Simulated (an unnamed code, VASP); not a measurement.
## BAs: VASP beside the unnamed code

Wanted: the spread between two codes on one cell, functional and k mesh. The structure shown is the end of the unnamed-code relaxation below.

Calculated with the unnamed code; plane waves, with VASP 6.6.1 beside it; PBEsol.

### 1. Starting point

Symmetry: I-4m2, No. 119, tetragonal system. The conventional cell has a = 3.270 Å, b = 3.270 Å, c = 4.840 Å, α = 90.00°, β = 90.00°, γ = 90.00°. Nearest to As lie 4 B at 2.03 Å. Nearest to B lie 4 As at 2.03 Å. Farther neighbours are not listed.

### 2. The unnamed code: relaxation, PBEsol

The unnamed code runs on its PAW soft_1 files.

This run makes the geometry at which the two programs are then compared.

Input file input.yaml:

```yaml
crystal:
  lattice:
    - [3.27006691, 0.0, 0.0]
    - [0.0, 3.27006691, 0.0]
    - [0.0, 0.0, 4.853417818]
  atoms:
    - { symbol: As, position: [0.5, 0.0, 0.75] }
    - { symbol: As, position: [0.0, 0.5, 0.25] }
    - { symbol: B, position: [0.0, 0.0, 0.0] }
    - { symbol: B, position: [0.5, 0.5, 0.5] }
kpoints:
  mp_grid: { grid: [8, 8, 6] }
scf:
  occupations: { method: fermi_dirac, width: 0.02 }
hamiltonian:
  xc: pbesol
  pseudopotentials: { kind: paw, paw: { folder: soft_1 }, xc_functional: pbe }
basis:
  ecutwfc: 600
output:
  forces: true
  stress: true
  write_density: true
  write_potential: true
  elf: true
  volumetric_format: npy
relax:
  f_tol: 0.005
  max_steps: 70
  cell: { stress_tol: 0.02, p_target: 0, fix: [a, b, alpha, beta, gamma] }
```

Run with:

```
$ dft run input.yaml --threads 8 --pin off --max-ram 18432MiB --backend cpu --events-out ev --progress --plain --runs-dir out
```

Numbers of over 12 decimals in the logs are rounded to 6 here.

The log of the run:

```text
Engine: dft, aarch64-unknown-linux-gnu
Pseudopotentials: kind: paw
Pseudopotential: As, paw, valence charge 15, recommended cutoff 420 eV (normal), soft_1/As.paw
Pseudopotential: B, paw, valence charge 3, recommended cutoff 420 eV (normal), soft_1/B.paw
Functional definition: PBEsol
  exchange = pbesol_x
  correlation = pbesol_c
Crystal: 4 atoms, lattice volume = 51.899 Å³
Basis set: ecut = 600 eV, 1771 PW (Γ), exchange–correlation on 54×54×80 points (8 copies of the dense FFT grid, shifted against one another)
Bands: 22, of which v1, the nominal top of the filled ones, is band 18 counted from 1 (17 counted from 0)
Symmetry: 16 space group operations
Space group: I-4m2 (ITA 119), of the structure as read, at distance tolerance 3.7e-5 Å
k-points: 60 of 384 (time reversal used)
Non-local potential: As, projectors of the file, l = 0: 2, l = 1: 2, l = 2: 3, l = 3: 1
Non-local potential: B, projectors of the file, l = 0: 2, l = 1: 2, l = 2: 1
PAW form: soft (Blöchl's): semilocal exchange-correlation on the pseudo side does not see the compensation charge
PAW frozen core: As, regenerated for the run's functional, and the local potential with it (the file was generated under x = pbe(κ = 0.804, μ = 0.219515), c = pbe(β = 0.066725))
PAW frozen core: B, regenerated for the run's functional, and the local potential with it (the file was generated under x = pbe(κ = 0.804, μ = 0.219515), c = pbe(β = 0.066725))
PAW one-centre angular grid: As, 590 points (default); XC on 64 Gauss nodes
PAW one-centre angular grid: B, 110 points (default); XC on 64 Gauss nodes
Initial density: superposition of atomic densities (chi_scale 0.1, normalization cell, long waves kept (reshape's long-wave potential 0.00 eV rms))
Initial wavefunctions: pseudopotential atomic-orbital guess
Functional: x = pbesol(κ = 0.804, μ = 0.123457), c = pbesol(β = 0.046)
SCF iter   1: F=—  HF=-9932.807025 eV  |F-HF|=—  |Δ(HF+E_count)|=         —  Δρ=8.08e-2  dr2=4.29e0  ethr=3.10e-3  ⟨swp⟩=5.8  Hψ=5638  notcnv=0
preconditioner: auto → none  [insulator: Δε(μ)=1.327 eV  Ē_g=10.942 eV  σ=0.020 eV  W_gap=1.00  n_scr=14 (ndim 8)  ℏωp=20.6 eV  f_vac=0.000  D(μ)=0.00/eV (n_scr^D=0)  ε∞_Penn≈4.6]
SCF iter   2: F=—  HF=-9931.517086 eV  |F-HF|=—  |Δ(HF+E_count)|=    1.29e0  Δρ=2.53e-2  dr2=2.71e-1  ethr=3.10e-3  ⟨swp⟩=3.0  Hψ=2676  notcnv=0
SCF iter   3: F=—  HF=-9931.453100 eV  |F-HF|=—  |Δ(HF+E_count)|=   6.40e-2  Δρ=1.07e-2  dr2=3.83e-2  ethr=7.53e-4  ⟨swp⟩=2.9  Hψ=2412  notcnv=0
SCF iter   4: F=—  HF=-9931.448895 eV  |F-HF|=—  |Δ(HF+E_count)|=   4.20e-3  Δρ=3.79e-3  dr2=5.44e-3  ethr=1.06e-4  ⟨swp⟩=2.6  Hψ=2646  notcnv=0
SCF iter   5: F=—  HF=-9931.447303 eV  |F-HF|=—  |Δ(HF+E_count)|=   1.59e-3  Δρ=7.88e-4  dr2=1.84e-4  ethr=1.51e-5  ⟨swp⟩=2.0  Hψ=2640  notcnv=0
SCF iter   6: F=—  HF=-9931.447310 eV  |F-HF|=—  |Δ(HF+E_count)|=   7.30e-6  Δρ=8.27e-5  dr2=1.71e-6  ethr=5.10e-7  ⟨swp⟩=2.5  Hψ=2382  notcnv=0
SCF iter   7: F=—  HF=-9931.447308 eV  |F-HF|=—  |Δ(HF+E_count)|=   2.16e-6  Δρ=5.82e-6  dr2=7.89e-9  ethr=2.78e-10  ⟨swp⟩=7.9  Hψ=8977  notcnv=0
SCF iter   8: F=-9931.447308 eV  HF=-9931.447308 eV  |F-HF|=3.64e-11  |Δ(HF+E_count)|=   7.68e-9  Δρ=3.34e-7  dr2=4.34e-11  ethr=2.19e-11  ⟨swp⟩=4.8  Hψ=6792  notcnv=0
SCF 1 converged in 8 iterations: F = -9931.447308 eV  dr2 = 4.34e-11
  greatest PAW one-centre occupation: 0.999 electrons in one spin orbital (limit 2), on the As atom at site 1 (counted from 0), in its partial waves of l = 2
relax step   1: F+E_penalty+E_count = -9931.44730821 eV  Δ(F+E_penalty+E_count) = +0.000e0 eV  max|allowed force component| = 4.944e-17 eV/Å  Δτ_max = 0.0000 Å  P = +6.579 GPa  Ω = 51.899 Å³  fix = [a, b, alpha, beta, gamma]  reactions: a +10.301, b +10.301 GPa  (8 SCF iters, dr2 threshold 1.00e-7 eV, accepted)
[...]
relax step   2: F+E_penalty+E_count = -9931.44768426 eV  Δ(F+E_penalty+E_count) = -3.760e-4 eV  max|allowed force component| = 1.336e-16 eV/Å  Δτ_max = 0.0000 Å  P = +7.034 GPa  Ω = 51.759 Å³  energy of the carried Pulay correction = +5.476e-6 eV  fix = [a, b, alpha, beta, gamma]  reactions: a +10.542, b +10.542 GPa  (4 SCF iters, dr2 threshold 4.00e-7 eV, accepted)
[...]
relax step   3: F+E_penalty+E_count = -9931.44767866 eV  Δ(F+E_penalty+E_count) = +5.594e-6 eV  max|allowed force component| = 1.782e-16 eV/Å  Δτ_max = 0.0000 Å  P = +7.034 GPa  Ω = 51.759 Å³  fix = [a, b, alpha, beta, gamma]  reactions: a +10.543, b +10.543 GPa  stress off target by 1.80e-2 GPa on what of the cell is left free  SCF on the basis re-selected at this cell (its energy is not comparable with the rows above)  (6 SCF iters)
basis re-selected at this cell: Δ(F+E_penalty+E_count) = +5.594e-6 eV, ΔP = +0.001 GPa vs the last step (what re-selecting the basis moved, of the pressure what is left beyond the Pulay correction that the steps carried, after the strain that the cell walked since its last selection, with what the two solves' SCF thresholds leave and, on support functions, any second-order correction that the steps lacked; it is no m [...]
SCF converged after 6 iterations
Free energy (F): -9931.447679 eV
Harris-Foulkes:  -9931.447679 eV  (|F-HF|=3.64e-12)
Internal energy: -9931.447679 eV  (E = F + TS)
E sigma→0 (E₀):  -9931.447679 eV
Fermi energy:    11.933922 eV
--- Per-component energies (eV) ---
  E_band       = -415.305264
  E_kinetic    = 297.925474
  E_local      = -3819.257759  (includes V_loc(G=0)·N_el)
  E_nonlocal   = -765.440663
  E_hartree    = 2166.825253
  E_xc         = -207.119541
  E_vxc        = -227.141684  (∫ρ·V_xc dr)
  E_paw        = -4094.416338  (= ΣΔE_a)
  E_vpaw       = -235.041147  (= ΣTr[D̂ρ^β])
  E_aug_tail   = 0.000026  (compensation charges beyond the density's cutoff)
  E_ewald      = -3511.926412
  E_core_change = 1.962282  (= ΣΔE_core)
  E_smearing   = -0.000000  (= −TS)
  E_closure    = 0.000000  (closes the sum)
  Σ components = -9931.447679   (vs F -9931.447679, Δ=0.00e0)
--- Forces (eV/Å), atoms counted from 1 ---
  atom   1  As     0.00000000     0.00000000    -0.00000000
  atom   2  As     0.00000000     0.00000000    -0.00000000
  atom   3  B      0.00000000     0.00000000    -0.00000000
  atom   4  B      0.00000000     0.00000000    -0.00000000
  max |Σ_I F_I| component: 7.03e-16 eV/Å
--- Stress (GPa, compression-positive) ---
       10.542549       0.000000       0.000000
        0.000000      10.542549       0.000000
        0.000000       0.000000       0.018008
  P = ⅓ Tr σ = 7.0344 GPa (70.344 kbar)
--- Band table (eV; the first three rows and the last of 60) ---
  k-point 0: bands = [... 14 lower, 7.4259, 11.1103, 11.5917, 11.5917, 13.0797, 13.1160, 14.6572, 14.6572]
  k-point 1: bands = [... 14 lower, 7.5827, 10.4170, 10.9254, 10.9254, 12.8821, 13.6744, 14.5747, 15.5120]
  k-point 2: bands = [... 14 lower, 8.0477, 8.8436, 9.8054, 9.8054, 12.9852, 13.9326, 14.6468, 17.1820]
  k-point 59: bands = [... 14 lower, 5.5711, 5.5711, 5.9325, 5.9325, 16.2382, 16.2382, 17.1429, 17.1429]
--- Relaxed structure (2 steps of the walk, 2 accepted, 1 SCFs on fresh bases) ---
  F+E_penalty+E_count = -9931.44767866 eV   max|allowed force component| = 1.782e-16 eV/Å   (the final SCF, on the basis selected at the relaxed cell)
  cell:  # Å, volume = 51.7590 Å³
    - [3.27006691, 0.0, 0]
    - [0.0, 3.27006691, 0.0]
    - [0, 0.0, 4.840302]
  atoms:
    - { symbol: As, position: [0.5, 0, 0.750000] }
    - { symbol: As, position: [0, 0.5, 0.25] }
    - { symbol: B, position: [0, 0, 0.0] }
    - { symbol: B, position: [0.5, 0.5, 0.5] }
```

Together with a second run for the bands (not shown), it took 15 s on 8 threads of Arm Neoverse N1, shared host.

Reading the cycles: dr2 is the Hartree energy of the density residual (eV), the measure of convergence; HF is the Harris–Foulkes estimate of the energy, which meets the free energy F at convergence.

### 3. VASP: single point, PBEsol, pair 1

The same cell, functional, mesh and smearing now go to VASP, with its own data sets.

Lines of VASP's logs that name or quote its potential files are left out.

Input file INCAR:

```
SYSTEM = BAs
PREC = Accurate
ENCUT = 500
EDIFF = 1E-06
NELM = 120
ISMEAR = -1
SIGMA = 0.02
LREAL = .FALSE.
ALGO = Normal
GGA = PS
NBANDS = 14
LORBIT = 11
LWAVE = .FALSE.
LCHARG = .FALSE.
ISIF = 2
LASPH = .TRUE.
GGA_COMPAT = .FALSE.
EFERMI = MIDGAP
KPAR = 2
```

Input file POSCAR:

```
BAs
1.0
    3.2700669100      0.0000000000      0.0000000000
    0.0000000000      3.2700669100      0.0000000000
    0.0000000000      0.0000000000      4.8403024560
As B
2 2
Direct
    0.5000000000      0.0000000000      0.7500000000
    0.0000000000      0.5000000000      0.2500000000
    0.0000000000      0.0000000000      0.0000000000
    0.5000000000      0.5000000000      0.5000000000
```

Input file KPOINTS:

```
Automatic mesh
0
Gamma
8 8 6
0 0 0
```

PAW data sets: As and B (PBE family, release 64).

Run with:

```
$ mpirun -np 2 vasp_std
```

The log of the run:

```text
[banner, memory and clock lines left out]
running    2 mpi-ranks, on    1 nodes
 distrk:  each k-point on    1 cores,    2 groups
 distr:  one band on    1 cores,    1 groups

 POSCAR found type information on POSCAR AsB
 POSCAR found :  2 types and       4 ions
|                                                                             |
|               ----> ADVICE to this user running VASP <----                  |
|                                                                             |
|     You enforced a specific xc type in the INCAR file but a different       |
|     [... a line on the potential file left out ...]
|     I HOPE YOU KNOW WHAT YOU ARE DOING!                                     |
|                                                                             |

 LDA part: xc-table for (Slater+PW92), standard interpolation
 POSCAR, INCAR and KPOINTS ok, starting setup
 FFT: planning ... GRIDC
 FFT: planning ... GRID_SOFT
 FFT: planning ... GRID
 WAVECAR not read
 entering main loop
       N       E                     dE             d eps       ncg     rms          rms(c)
DAV:   1     0.384925315214E+02    0.38493E+02   -0.67576E+03  1680   0.980E+02
DAV:   2    -0.229493552942E+02   -0.61442E+02   -0.55974E+02  2292   0.158E+02
DAV:   3    -0.256844416028E+02   -0.27351E+01   -0.27142E+01  2280   0.335E+01
DAV:   4    -0.257025088608E+02   -0.18067E-01   -0.18064E-01  1890   0.294E+00
DAV:   5    -0.257026544321E+02   -0.14557E-03   -0.14556E-03  2202   0.247E-01    0.736E+00
DAV:   6    -0.244665299817E+02    0.12361E+01   -0.16944E+00  1920   0.792E+00    0.370E+00
DAV:   7    -0.243074330376E+02    0.15910E+00   -0.38690E-01  2150   0.364E+00    0.131E+00
DAV:   8    -0.242873727298E+02    0.20060E-01   -0.30222E-02  1962   0.117E+00    0.174E-01
DAV:   9    -0.242873985322E+02   -0.25802E-04   -0.17256E-03  2034   0.289E-01    0.676E-02
DAV:  10    -0.242874959995E+02   -0.97467E-04   -0.25822E-04  2028   0.931E-02    0.217E-02
DAV:  11    -0.242875034356E+02   -0.74360E-05   -0.13214E-05  2124   0.275E-02    0.156E-02
DAV:  12    -0.242875025454E+02    0.89015E-06   -0.24943E-06  1722   0.903E-03
   1 F= -.24287503E+02 E0= -.24287503E+02  d E =-.369304E-09
```

From OUTCAR (step 3):

```text
ion  position               nearest neighbor table
   1  0.500  0.000  0.750-   3 2.03   4 2.03   4 2.03   3 2.03
   2  0.000  0.500  0.250-   3 2.03   4 2.03   3 2.03   4 2.03
   3  0.000  0.000  0.000-   1 2.03   2 2.03   2 2.03   1 2.03
   4  0.500  0.500  0.500-   1 2.03   2 2.03   1 2.03   2 2.03

  LATTYP: Found a simple tetragonal cell.
 ALAT       =     3.2700669100
 C/A-ratio  =     1.4801845311

 Subroutine GETGRP returns: Found  8 space group operations
 (whereof  8 operations were pure point group operations)

The static configuration has the point symmetry D_2d.

 Found     60 irreducible k-points:

   k-points           NKPTS =     60   k-points in BZ     NKDIM =     60   number of bands    NBANDS=     14

   dimension x,y,z NGX =    24 NGY =   24 NGZ =   36
   dimension x,y,z NGXF=    48 NGYF=   48 NGZF=   72

   ENCUT  =  500.0 eV  36.75 Ry    6.06 a.u.   5.96  5.96  8.82*2*pi/ulx,y,z

   NELECT =      16.0000    total number of electrons

 k-points in reciprocal lattice and weights: Automatic mesh
   0.00000000  0.00000000  0.00000000       0.003
   0.12500000  0.00000000  0.00000000       0.010
   0.25000000  0.00000000  0.00000000       0.010
   0.37500000  0.00000000  0.00000000       0.010
   0.50000000  0.00000000  0.00000000       0.005
   0.12500000  0.12500000  0.00000000       0.010
   0.25000000  0.12500000  0.00000000       0.021
   0.37500000  0.12500000  0.00000000       0.021
   0.50000000  0.12500000  0.00000000       0.010
[...]
0.50000000  0.37500000  0.50000000       0.010
   0.50000000  0.50000000  0.50000000       0.003

 average (electrostatic) potential at core
       1 -48.0480       2 -48.0480       3 -26.2714       4 -26.2714

 E-fermi :   7.1241

 k-point     1 :       0.0000    0.0000    0.0000
  band No.  band energies     occupation
    ...
      4       2.6143      2.00000
      5       2.6143      2.00000
      6       6.3076      2.00000
      7       6.7885      2.00000
      8       6.7885      2.00000
      9       8.2618      0.00000
     10       8.3053      0.00000
     11       9.8522      0.00000
     12       9.8522      0.00000
     13      10.1393      0.00000
    ...

 k-point     2 :       0.1250    0.0000    0.0000
  band No.  band energies     occupation
    ...
      4       1.6051      2.00000
      5       2.7783      2.00000
      6       5.4271      2.00000
      7       5.5841      2.00000
      8       6.6952      2.00000
      9       8.4499      0.00000
     10       9.7952      0.00000
     11      10.0494      0.00000
     12      10.0617      0.00000
     13      10.8392      0.00000
    ...

 k-point     3 :       0.2500    0.0000    0.0000
  band No.  band energies     occupation
    ...
      4       0.2552      2.00000
      5       3.2543      2.00000
      6       3.2563      2.00000
      7       4.0265      2.00000
      8       6.3637      2.00000
      9       8.9428      0.00000
     10      10.5940      0.00000
     11      10.6354      0.00000
     12      11.5620      0.00000
     13      12.7500      0.00000
    ...

  Total        3.7569681      3.7569681      0.3783056      0.0000000      0.0000000      0.0000000
  in kB      116.2953407    116.2953407     11.7102885      0.0000000      0.0000000      0.0000000
  external PRESSURE =      81.4336566 kB  Pullay stress =       0.0000000 kB

  energy-cutoff  :      500.00
  volume of cell :       51.76
      direct lattice vectors                 reciprocal lattice vectors
     3.270066910  0.000000000  0.000000000     0.305804140  0.000000000  0.000000000
     0.000000000  3.270066910  0.000000000     0.000000000  0.305804140  0.000000000
     0.000000000  0.000000000  4.840302456     0.000000000  0.000000000  0.206598660

 POSITION                                       TOTAL-FORCE (eV/Angst)
 -----------------------------------------------------------------------------------
      1.63503      0.00000      3.63023        -0.000000      0.000000     -0.000000
      0.00000      1.63503      1.21008        -0.000000      0.000000     -0.000000
      0.00000      0.00000      0.00000         0.000000     -0.000000      0.000000
      1.63503      1.63503      2.42015        -0.000000     -0.000000     -0.000000
 -----------------------------------------------------------------------------------
    total drift:                                0.000000      0.000000     -0.000000

  FREE ENERGIE OF THE ION-ELECTRON SYSTEM (eV)
  ---------------------------------------------------
  free  energy   TOTEN  =       -24.2875025454 eV

  energy  without entropy=      -24.2875025450  energy(sigma->0) =      -24.28750255

 total charge
# of ion       s       p       d       tot
------------------------------------------
    1        1.174   1.707   0.098   2.979
    2        1.174   1.707   0.098   2.979
    3        0.662   1.227   0.000   1.889
    4        0.662   1.227   0.000   1.889
--------------------------------------------------
tot          3.672   5.868   0.197   9.736

[... 3 further parts left out ...]
```

The run ends at a pressure of 8.14 GPa.

### 4. Comparison

Known differences besides the potentials themselves: the data sets hold 36 valence electrons in the unnamed code (on its PAW soft_1 files) and 16 in VASP; the cutoff is 600 eV in the unnamed code and 500 eV in VASP; the unnamed code makes its cores anew for this functional, VASP keeps those of its PBE data sets; the unnamed code's pressure holds a Pulay correction, VASP's none. Total energies have different zeros and are not compared.

Compared:

```csv
quantity,unnamed code,VASP,difference
pressure (GPa),7.03,8.14,-1.11
gap on the k mesh (eV),0.698,0.688,+0.010
```

A gap on the mesh is an upper bound, since the band edges may lie between its points.

### 5. The unnamed code: relaxation, PBEsol

This run makes the geometry at which the two programs are then compared. The cell compared in this pair holds 53.37 Å³, against 51.76 Å³ for the pair before.

The structure compared here is the end of the unnamed-code relaxation.

input.yaml: that of step 2 with these lines changed.

```diff
@@ -2,5 +2,5 @@
   lattice:
-    - [3.27006691, 0.0, 0.0]
-    - [0.0, 3.27006691, 0.0]
-    - [0.0, 0.0, 4.853417818]
+    - [3.33749097, 0.0, 0.0]
+    - [0.0, 3.33749097, 0.0]
+    - [0.0, 0.0, 4.796206606]
   atoms:
```

Run with:

```
$ dft run input.yaml --threads 8 --pin off --max-ram 18432MiB --backend cpu --events-out ev --progress --plain --runs-dir out
```

The log of the run:

```text
[...]
Crystal: 4 atoms, lattice volume = 53.424 Å³
Basis set: ecut = 600 eV, 1819 PW (Γ), exchange–correlation on 54×54×80 points (8 copies of the dense FFT grid, shifted against one another)
Bands: 22, of which v1, the nominal top of the filled ones, is band 18 counted from 1 (17 counted from 0)
Symmetry: 16 space group operations
[...]
k-points: 60 of 384 (time reversal used)
[...]
--- Relaxed structure (2 steps of the walk, 2 accepted, 1 SCFs on fresh bases) ---
[...]
cell:  # Å, volume = 53.3711 Å³
    - [3.33749097, 0.0, 0]
    - [0.0, 3.33749097, 0]
    - [0, 0, 4.791435]
  atoms:
    - { symbol: As, position: [0.5, 0, 0.750000] }
    - { symbol: As, position: [0, 0.5, 0.25] }
    - { symbol: B, position: [0, 0, 0] }
    - { symbol: B, position: [0.5, 0.5, 0.5] }
[key lines of the parts left out:]
SCF converged after 5 iterations
Free energy (F): -9931.538894 eV
Fermi energy:    11.465051 eV
P = ⅓ Tr σ = 2.1916 GPa (21.916 kbar)
```

Together with a second run for the bands (not shown), it took 16 s on 8 threads of Arm Neoverse N1, shared host.

(Part 1 of 2 ends here.)

[Lines on the potential files, build, host, timing and source positions are cut from VASP's logs without a mark.]

[Logs are printed without paths, hosts, clocks, repeated set-up lines and the standing remarks that a program may print on its own settings, such as how far it seeks lower states.]

[Hosts, paths, dates, database ids (printed as entryN), source tags and the programs' standing remarks are cut or masked in the printed files.]

[VASP runs that did not converge can be left out without a line of their own.]
